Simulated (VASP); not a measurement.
OSZICAR of a VASP run on Sc₃InN (space group Pm-3m):

OSZICAR:
```
       N       E                     dE             d eps       ncg     rms          rms(c)
DAV:   1     0.935319046136E+03    0.93532E+03   -0.23315E+04  2108   0.201E+03
DAV:   2     0.780925709367E+02   -0.85723E+03   -0.84927E+03  2844   0.785E+02
DAV:   3    -0.339195577481E+02   -0.11201E+03   -0.11020E+03  3542   0.331E+02
DAV:   4    -0.421883795742E+02   -0.82688E+01   -0.81378E+01  3360   0.751E+01
DAV:   5    -0.424933892503E+02   -0.30501E+00   -0.30393E+00  3352   0.162E+01    0.182E+01
DAV:   6    -0.356274644171E+02    0.68659E+01   -0.43934E+01  3086   0.407E+01    0.729E+00
DAV:   7    -0.353477549384E+02    0.27971E+00   -0.25623E+00  3130   0.120E+01    0.384E+00
DAV:   8    -0.352674424086E+02    0.80313E-01   -0.45647E-01  2952   0.564E+00    0.856E-01
DAV:   9    -0.352585183596E+02    0.89240E-02   -0.64596E-02  3516   0.186E+00    0.493E-01
DAV:  10    -0.352576188679E+02    0.89949E-03   -0.74018E-03  3062   0.663E-01    0.161E-01
DAV:  11    -0.352577202445E+02   -0.10138E-03   -0.18761E-03  3344   0.291E-01    0.729E-02
DAV:  12    -0.352576827978E+02    0.37447E-04   -0.27323E-04  3334   0.113E-01    0.288E-02
DAV:  13    -0.352576812494E+02    0.15483E-05   -0.20420E-05  2866   0.407E-02    0.788E-03
DAV:  14    -0.352576808758E+02    0.37358E-06   -0.17106E-05  2816   0.198E-02    0.616E-03
DAV:  15    -0.352576801953E+02    0.68058E-06   -0.41457E-06  2456   0.115E-02
   1 F= -.35257680E+02 E0= -.35257147E+02  d E =-.159922E-02
```

### Question
Which electronic solver shows in the log?

### Answer
It is blocked Davidson (ALGO = Normal, or the opening steps of other solvers). The INCAR had ALGO = Normal.

### Question
Can the final energy be trusted as converged?

### Answer
The calculation finished and met its thresholds. It stopped with EDIFF = 1E-6, NELM = 100 (PBE GGA, plane waves, VASP's PBE PAW potentials (set 64)).

The structure comes from a computed database's Sc3InN entry (Pm-3m); how it stands against other phases isn't given here. The cell was not relaxed at this level. The run is one of a series of settings (KGAMMA = .TRUE., KSPACING = 0.2, KPOINTS file removed against the base run), some of them coarse on purpose. The electron count is odd and the run is not spin-polarised, which forces a metal.
